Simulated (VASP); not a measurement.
**BeGeP2 (distorted II-IV-V2 ordering on zincblende lattice), PBE single-point calculation: the unnamed code's output and VASP's**

```cif
data_structure
_symmetry_space_group_name_H-M 'P 1'
_symmetry_Int_Tables_number 1
_cell_length_a 6.2497
_cell_length_b 6.2876
_cell_length_c 6.3055
_cell_angle_alpha 35.369
_cell_angle_beta 34.961
_cell_angle_gamma 36.280
_cell_volume 74.75
loop_
_atom_site_label
_atom_site_type_symbol
_atom_site_fract_x
_atom_site_fract_y
_atom_site_fract_z
_atom_site_occupancy
Be1 Be 0.08300 0.97140 0.97100 1
Ge1 Ge 0.48390 0.44370 0.54110 1
P1 P 0.33130 0.46690 0.29720 1
P2 P 0.91420 0.75740 0.96560 1
```

The unnamed code printed

```
SCF 1 converged in 8 iterations: F = -5898.422272 eV  dr2 = 9.24e-8
  greatest PAW one-centre occupation: 0.998 electrons in one spin orbital (limit 2), on the Ge atom at site 1 (counted from 0), in its partial waves of l = 2
SCF converged after 8 iterations
Free energy (F): -5898.422272 eV
Harris-Foulkes:  -5898.422272 eV  (|F-HF|=6.50e-8)
Internal energy: -5898.421640 eV  (E = F + TS)
E sigma→0 (E₀):  -5898.421956 eV
Entropy (-TS):   -0.000632 eV (-0.158 meV/atom)
Fermi energy:    6.854980 eV
--- Per-component energies (eV) ---
  E_band       = -168.385517
  E_kinetic    = 269.969496
  E_local      = -3057.974895  (includes V_loc(G=0)·N_el)
  E_nonlocal   = 492.221196
  E_hartree    = 1331.032724
  E_xc         = -216.804585
  E_vxc        = -204.876384  (∫ρ·V_xc dr)
  E_paw        = -3218.506326  (= ΣΔE_a)
  E_vpaw       = -329.792381  (= ΣTr[D̂ρ^β])
  E_aug_tail   = 0.000317  (compensation charges beyond the density's cutoff)
  E_ewald      = -1498.359567
  E_smearing   = -0.000632  (= −TS)
  E_closure    = 0.000000  (closes the sum)
  Σ components = -5898.422272   (vs F -5898.422272, Δ=0.00e0)
--- Forces (eV/Å), atoms counted from 1 ---
  atom   1  Be    -4.12615783     2.35096622    -1.40762929
  atom   2  Ge     1.04726534    -0.86333785     0.05533317
  atom   3  P      4.48928194    -2.94528024     0.22770515
  atom   4  P     -1.41044718     1.45770411     1.12454999
  max |Σ_I F_I| component: 5.77e-5 eV/Å
--- Stress (GPa, compression-positive) ---
        1.635698      -2.599524       0.947290
       -2.599522       1.556027       0.616997
        0.947287       0.617000       4.176868
  P = ⅓ Tr σ = 2.4562 GPa (24.562 kbar)
--- Band table (eV; the first three rows and the last of 112) ---
  k-point 0: bands = ["-18.5185", "-18.5052", "-18.4748", "-18.4635", "-18.4369", "-6.9233", "-3.7357", "-0.7835", "3.9807", "4.4734", "5.6397", "6.4490", "6.7657", "7.2224", "8.2194", "9.6401", "10.1196", "10.4436"]
  k-point 1: bands = ["-18.5200", "-18.5025", "-18.4731", "-18.4630", "-18.4379", "-6.6000", "-3.6096", "-0.6739", "2.4634", "3.9494", "4.7526", "5.7727", "6.3664", "7.7793", "9.2771", "9.6198", "10.2113", "10.7411"]
  k-point 2: bands = ["-18.5230", "-18.4976", "-18.4704", "-18.4611", "-18.4396", "-5.6691", "-3.4938", "-1.1074", "1.6259", "2.8785", "3.7245", "4.3109", "5.4713", "7.5721", "8.8234", "10.5541", "11.6787", "12.0418"]
  k-point 111: bands = ["-18.5185", "-18.5052", "-18.4748", "-18.4635", "-18.4369", "-6.6594", "-4.7149", "1.8189", "2.8518", "3.9638", "4.7644", "5.6244", "6.9176", "7.1687", "8.1430", "9.5895", "10.0265", "11.6578"]
```

The two codes use different PAW datasets and cutoffs. VASP's cell holds 26 valence electrons and the unnamed code's 26. The unnamed code's stress includes a Pulay correction; VASP's doesn't.

**Question.** What does VASP give for the same cell and level of theory?

**Answer.** gap between bands v and c on the k mesh -0.24 eV (bands overlap: a metal); least direct gap on the k mesh 0.21 eV; pressure 2.3 GPa; largest force 5.38 eV/Å.

From OUTCAR

```
k-points           NKPTS =    112   k-points in BZ     NKDIM =    112   number of bands    NBANDS=     21

   NELECT =      26.0000    total number of electrons

   dimension x,y,z NGX =    48 NGY =   48 NGZ =   48
   dimension x,y,z NGXF=    96 NGYF=   96 NGZF=   96

  energy-cutoff  :      520.00
  volume of cell :       74.75
      direct lattice vectors                 reciprocal lattice vectors
     1.920100000  1.013400000  5.860500000     0.257631078  0.156100694  0.059232168
    -1.983300000  1.044200000  5.874500000    -0.254783272  0.151883344  0.057211975
    -0.004900000 -2.229900000  5.898000000    -0.002224924 -0.306386371  0.053709415

 k-points in reciprocal lattice and weights: KPOINTS created by Atomic Simulation Env
   0.00000000  0.00000000  0.00000000       0.005
   0.16666667  0.00000000  0.00000000       0.009
   0.33333333 -0.00000000  0.00000000       0.009
   0.50000000  0.00000000  0.00000000       0.005
   0.00000000  0.16666667  0.00000000       0.009
   0.16666667  0.16666667  0.00000000       0.009
   0.33333333  0.16666667  0.00000000       0.009
   0.50000000  0.16666667  0.00000000       0.009
   ...

 E-fermi :   5.1227

 k-point     1 :       0.0000    0.0000    0.0000
  band No.  band energies     occupation
      1     -20.2556      2.00000
      2     -20.2431      2.00000
      3     -20.2110      2.00000
      4     -20.1999      2.00000
      5     -20.1716      2.00000
      6      -8.6559      2.00000
      7      -5.4674      2.00000
      8      -2.5204      2.00000
      9       2.2475      2.00000
     10       2.7464      2.00000
     11       3.9021      2.00000
     12       4.7149      2.00000
     13       5.0341      1.97642
     14       5.4860      0.00000
     15       6.4852      0.00000
     16       7.9068      0.00000
     17       8.3913      0.00000
     18       8.7148      0.00000
     19       8.7792      0.00000
     20      10.8382      0.00000
     21      11.9302      0.00000

 k-point     2 :       0.1667    0.0000    0.0000
  band No.  band energies     occupation
      1     -20.2563      2.00000
      2     -20.2414      2.00000
      3     -20.2094      2.00000
      4     -20.1993      2.00000
      5     -20.1726      2.00000
      6      -8.3447      2.00000
      7      -5.3722      2.00000
      8      -2.3887      2.00000
      9       0.7226      2.00000
     10       2.3785      2.00000
     11       3.1684      2.00000
     12       3.7755      2.00000
     13       4.5030      2.00000
     14       6.0447      0.00000
     15       7.5306      0.00000
     16       8.0845      0.00000
     17       8.6689      0.00000
     18       9.0077      0.00000
     19       9.9671      0.00000
     20      11.5277      0.00000
     21      11.9799      0.00000

 k-point     3 :       0.3333   -0.0000    0.0000
  band No.  band energies     occupation
      1     -20.2581      2.00000
      2     -20.2378      2.00000
      3     -20.2074      2.00000
      4     -20.1967      2.00000
      5     -20.1744      2.00000
      6      -7.4520      2.00000
      7      -5.3335      2.00000
      8      -2.7622      2.00000
      9      -0.1218      2.00000
     10       1.5247      2.00000
     11       2.0594      2.00000
     12       2.5280      2.00000
     13       3.3966      2.00000
     14       5.9967      0.00000
     15       7.1113      0.00000
     16       8.9077      0.00000
     17      10.2441      0.00000
     18      10.4186      0.00000
     19      11.4888      0.00000
     20      11.7535      0.00000
     21      12.3278      0.00000

 k-point     4 :       0.5000    0.0000    0.0000
  band No.  band energies     occupation
      1     -20.2592      2.00000
      2     -20.2360      2.00000
      3     -20.2070      2.00000
      4     -20.1948      2.00000
      5     -20.1752      2.00000
      6      -6.3291      2.00000
      7      -6.0145      2.00000
      8      -3.2422      2.00000
      9       0.4962      2.00000
     10       0.9302      2.00000
     11       1.2654      2.00000
     12       2.1216      2.00000
     13       2.8933      2.00000
     14       5.8214      0.00000
     15       6.8130      0.00000
     16       9.0543      0.00000
     17      10.5193      0.00000
     18      11.1645      0.00000
     19      11.3789      0.00000
     20      11.8881      0.00000
     21      13.2888      0.00000

 ...

  Total        0.7304343      0.6598812      1.8924982     -1.2341446      0.2864254      0.4467817
  in kB       15.6557336     14.1435364     40.5627825    -26.4519883      6.1390873      9.5760779
  external PRESSURE =      23.4540175 kB  Pullay stress =       0.0000000 kB

 POSITION                                       TOTAL-FORCE (eV/Angst)
 -----------------------------------------------------------------------------------
     -1.77197     -1.06678     11.91987        -4.125445      2.351467     -1.398174
      0.04649     -0.25290      8.63382         1.034952     -0.849579      0.042123
     -0.29133      0.16055      6.43727         4.494285     -2.949965      0.251187
      0.24847     -0.43586     15.50212        -1.403792      1.448076      1.104865
 -----------------------------------------------------------------------------------
    total drift:                                0.000018     -0.000092     -0.000237

  FREE ENERGIE OF THE ION-ELECTRON SYSTEM (eV)
  ---------------------------------------------------
  free  energy   TOTEN  =       -18.3373030279 eV

  energy  without entropy=      -18.3366820984  energy(sigma->0) =      -18.33699256
```

Run time: the PBE single point behind this (4 atoms in its input) took 6.8 min (wall time) on one MPI rank of Intel Xeon Platinum 8488C. Command: `mpirun -np 1 vasp_std`. The host was shared with other jobs.
